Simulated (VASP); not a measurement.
VASP input:

INCAR:
```
SYSTEM = MnAs
PREC = Accurate
ENCUT = 400
EDIFF = 1E-6
NELM = 100
ALGO = Normal
LREAL = .FALSE.
LASPH = .TRUE.
ISMEAR = 1
SIGMA = 0.1
METAGGA = R2SCAN
LMIXTAU = .TRUE.
LMAXMIX = 4
ISPIN = 2
MAGMOM = 3.8 3.8 -0.2 -0.2
LORBIT = 10
LWAVE = .FALSE.
LCHARG = .FALSE.
IBRION = 2
ISIF = 3
NSW = 60
EDIFFG = -0.02
```

### KPOINTS
```
Regular mesh
0
G
 9 9 5
0 0 0
```

### POSCAR
```
MnAs
1.0
  1.8759189119  -3.2491863583   0.0000000000
  1.8759189119   3.2491863583   0.0000000000
  0.0000000000   0.0000000000   5.6833694321
Mn As
2 2
direct
  0.0000000000   0.0000000000   0.5000000000
  0.0000000000   0.0000000000   0.0000000000
  0.3333330000   0.6666670000   0.2500000000
  0.6666670000   0.3333330000   0.7500000000
```

POTCAR, in this order: Mn_pv As (PBE.64 set). Program: vasp_std.

### Question
Translate this r2SCAN calculation to the unnamed code.

### Answer
One equivalent input (not run):
Unnamed-code input:
```yaml
crystal:
  lattice:
    - [1.8759189, -3.2491864, 0.0000000]
    - [1.8759189, 3.2491864, 0.0000000]
    - [0.0000000, 0.0000000, 5.6833694]
  atoms:
    - { symbol: Mn, position: [0.0000000, 0.0000000, 0.5000000], spin: 3.8 }
    - { symbol: Mn, position: [0.0000000, 0.0000000, 0.0000000], spin: 3.8 }
    - { symbol: As, position: [0.3333330, 0.6666670, 0.2500000], spin: -0.2 }
    - { symbol: As, position: [0.6666670, 0.3333330, 0.7500000], spin: -0.2 }
kpoints:
  mp_grid: { grid: [9, 9, 5] }
hamiltonian:
  xc: r2scan
  pseudopotentials: { kind: paw }
magnetization: { spin_polarized: true }
scf:
  occupations: { method: methfessel_paxton, width: 0.1 }
  max_iter: 100
relax:
  max_steps: 60
  f_tol: 0.02
  cell: {}
output: { forces: true, stress: true, eigenvalues: true }
```
What does not carry over: each code has its own PAW files, so the cut-off isn't converted (ENCUT is set for VASP's; basis.ecutwfc is left out, and the unnamed code then takes the one that its files recommend); the unnamed code stops its SCF on the density residual and VASP on the energy change (EDIFF).

The compound is MnAs in the NiAs type structure. This run relaxes it. Symmetry was kept, so distortions that lower it aren't found. The start is the result of an earlier pass.
